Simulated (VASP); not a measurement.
Calculation: TPSS meta-GGA, VASP's PBE PAW potentials (set 64) (plane waves; VASP 6.6.1).

VASP ran on this input.

**INCAR**
```
SYSTEM=LiH
PREC=Accurate; ENCUT=520; LREAL=.FALSE.
LASPH=.TRUE.
EDIFF=1E-6; NELM=100; ALGO=Normal
LMIXTAU=.TRUE.
ISMEAR=0; SIGMA=0.05
METAGGA=TPSS
IBRION=2; NSW=60; ISIF=3
EDIFFG=-0.01
LWAVE=.FALSE.; LCHARG=.FALSE.
```

**POSCAR**
```
LiH
1
    0.0000000000     2.0400000000     2.0400000000
    2.0400000000     0.0000000000     2.0400000000
    2.0400000000     2.0400000000     0.0000000000
Li H
1 1
Direct
  0.0000000000   0.0000000000   0.0000000000
  0.5000000000   0.5000000000   0.5000000000
```

File KPOINTS:
```
K-points
0
Gamma
 10 10 10
```

POTCAR, in this order: Li_sv H (PBE.64 set). Program: vasp_std.

Energy and stress use the plane-wave basis of the starting cell.

**Question.** Estimate the energy per atom (σ→0), volume per atom, band gap (on the k-mesh).

**Answer.** 
```yaml
energy per atom (σ→0): -348.2 kJ/mol-atom
band gap (on the k-mesh): 3.37 eV
volume_per_atom: 7.39 Å³/atom
```

**OSZICAR**
```
...
DAV:   2    -0.721815201108E+01    0.59837E-03   -0.12682E-03   804   0.323E-01    0.911E-02
DAV:   3    -0.721935424860E+01   -0.12022E-02   -0.12314E-03   666   0.395E-01    0.108E-02
DAV:   4    -0.721828895954E+01    0.10653E-02   -0.27038E-03   702   0.504E-01    0.241E-02
DAV:   5    -0.721825273869E+01    0.36221E-04   -0.24538E-04   612   0.201E-01    0.161E-02
DAV:   6    -0.721822758298E+01    0.25156E-04   -0.11631E-04   630   0.117E-01    0.193E-03
DAV:   7    -0.721822434864E+01    0.32343E-05   -0.91710E-06   600   0.450E-02    0.119E-03
DAV:   8    -0.721822362827E+01    0.72038E-06   -0.16249E-07   642   0.582E-03
   4 F= -.72182236E+01 E0= -.72182236E+01  d E =-.311499E-01
```

The compound is LiH in the rock salt structure. This run relaxes it. Symmetry was kept, so distortions that lower it aren't found.
